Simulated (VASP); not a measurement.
# Mo3Ir4: relaxation of the atoms with RPBE+D4

Crystal: Mo3Ir4.

```
CELL_PARAMETERS angstrom
4.47680 0.00000 0.00000
0.00000 4.47680 0.00000
0.00000 0.00000 4.47680
ATOMIC_POSITIONS crystal
Mo 0.50000 0.50000 0.00000
Mo 0.00000 0.50000 0.50000
Mo 0.50000 0.00000 0.50000
Ir 0.50000 0.50000 0.50000
Ir 0.50000 0.00000 0.00000
Ir 0.00000 0.50000 0.00000
Ir 0.00000 0.00000 0.50000
```

The cell was built by a generator and needn't be a form met in nature.

```json
{"Program": "VASP 6.6.1", "Task": "relaxation of the atoms", "Functional": "RPBE", "Dispersion": "D4", "Potentials or basis": "VASP PAW PBE potentials, release 64 (Mo_sv, Ir)", "Cutoff": "520 eV", "k mesh": "6 × 6 × 6", "Occupations": "methfessel-paxton, width 0.1 eV", "Spin": "no spin polarisation", "Optimiser": "vasp", "Further INCAR settings": "ALGO = Normal; EDIFF = 1.00e-07; IBRION = 2; EDIFFG = -2.00e-02; NSW = 60"}
```

* Pressure after relaxing: 158.7 GPa
* Dispersion energy per atom: -1.802 eV

Final structure:
```
Mo Ir
1.0
     4.47680    0.00000    0.00000
     0.00000    4.47680    0.00000
     0.00000    0.00000    4.47680
Mo Ir
3 4
Direct
  0.50000 0.50000 0.00000
  0.00000 0.50000 0.50000
  0.50000 0.00000 0.50000
  0.50000 0.50000 0.50000
  0.50000 0.00000 0.00000
  0.00000 0.50000 0.00000
  0.00000 0.00000 0.50000
```

Levels at points of the mesh, in eV from the Fermi level:
```
           k point  band 36  band 37  band 38  band 39  band 40  band 41  band 42  band 43
(0.00, 0.00, 0.00)    -0.38    -0.38     0.61     0.61     0.87     0.87     0.87     3.58
(0.50, 0.00, 0.00)    -0.61    -0.38     0.39     0.67     0.92     1.23     1.23     1.66
(0.50, 0.50, 0.00)    -1.78    -1.37    -1.18    -1.18    -0.75    -0.36    -0.36     0.14
(0.50, 0.50, 0.50)    -2.15    -1.79    -1.79    -1.79    -1.62    -1.62    -1.62    -1.46
```

It took 99 s on 1 thread of Intel(R) Xeon(R) Platinum 8375C CPU @ 2.90GHz (Ice Lake) (shared host), peak memory 0.23 GiB.

Caveat: the relaxation stopped at its first step, so nothing moved; the pressure on the cell as given is tens of GPa; the bands computed are all filled at some k points, so no gap is given; the PAW data sets were made with another functional, which shifts forces and pressure a little. The run has no spin-orbit coupling, so splittings on Ir are missing.
